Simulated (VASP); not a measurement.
Consider the following.

```
Bi
1.0
    3.58482    -2.06883    -0.06761
    3.58482     2.06883    -0.06761
    2.45501     0.00000     3.33295
Bi
2
Direct
  0.24997   0.24997   0.24997
  0.75003   0.75003   0.75003
```

All values below come from PBEsol GGA, VASP's PBE PAW potentials (set 64) (plane waves; VASP 6.6.1). Settings: 500 eV cut-off, 11×11×11 Γ-centred mesh, first-order Methfessel-Paxton smearing of 0.10 eV, potentials Bi_d.

Energy and stress use the plane-wave basis of the starting cell.

Question: The ions, cell shape and volume at an external pressure of 45.0 GPa are relaxed. What does this cell relax into?

Answer: 
```
Bi
1.0
    3.49657    -2.01786    -0.06592
    3.49657     2.01786    -0.06592
    2.39459     0.00000     3.25085
Bi
2
Cartesian
  2.34663   0.00000   0.77965
  7.04110   0.00000   2.33936
```
Space group Pm-3m (221), at a tolerance of 0.03 Å.

Question: How do energy and volume change from the first to the last step?

Answer: The energy (σ→0) changes by +417.4 meV/atom and the volume by -7.2 %, in 5 ionic steps.

The crystal is Bi in a rhombohedral A7 cell that is already simple cubic, within the tolerance, at the start. Real bismuth is body-centred cubic at this pressure, so the simple cubic result is a hypothetical phase, not the stable one. This run relaxes it under an external pressure of 45 GPa. Symmetry was kept, so distortions that lower it aren't found.
